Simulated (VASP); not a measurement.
Consider the following.

```yaml
crystal:
  lattice:
    - [2.03226, -3.51998, 0.00000]
    - [2.03226, 3.51998, 0.00000]
    - [0.00000, 0.00000, 5.56141]
  atoms:
    - { symbol: Mn, position: [0.00000, 0.00000, 0.50000], spin: 3.3 }
    - { symbol: Mn, position: [0.00000, 0.00000, 0.00000], spin: 3.3 }
    - { symbol: Sb, position: [0.33333, 0.66667, 0.25000], spin: -0.1 }
    - { symbol: Sb, position: [0.66667, 0.33333, 0.75000], spin: -0.1 }
```

Computed with TPSS meta-GGA, VASP's PBE PAW potentials (set 64) (plane waves; VASP). Numerical set-up: 520 eV cut-off, 10×10×6 Γ-centred mesh, tetrahedra with Blöchl corrections, potentials Mn_pv Sb.

Unless said otherwise, spin-orbit coupling is left out, though it shifts the bands of the heavy elements here.

Question: Tabulate the total density of states (states/eV per cell) against energy (eV; zero at the valence-band maximum or, without a gap, the Fermi level).

Answer: 
```
E (eV) | DOS (states/eV)
    -9.96 | ####### 1.83
    -9.38 | ############ 3.40
    -8.79 | ## 0.43
    -8.32 |  0.00
    -7.74 |  0.00
    -7.15 |  0.00
    -6.57 |  0.00
    -5.98 | # 0.26
    -5.51 | ###### 1.69
    -4.93 | ####### 1.98
    -4.34 | ####### 1.82
    -3.76 | ############### 4.18
    -3.17 | ###################### 6.09
    -2.71 | ############################## 8.15
    -2.12 | ################## 4.88
    -1.53 | ################ 4.25
    -0.95 | ###### 1.74
    -0.48 | ######## 2.26
     0.10 | ######### 2.34
     0.69 | ######################### 6.86
     1.27 | ############ 3.14
     1.86 | ######### 2.56
     2.33 | ########## 2.64
     2.91 | ######## 2.30
     3.50 | ##### 1.46
```
Within 2 eV below the Fermi level the largest weight inside VASP's projection spheres is Mn d, then Sb p.

The compound is MnSb in the NiAs type structure. It was relaxed first, which changed the volume by -7 %.
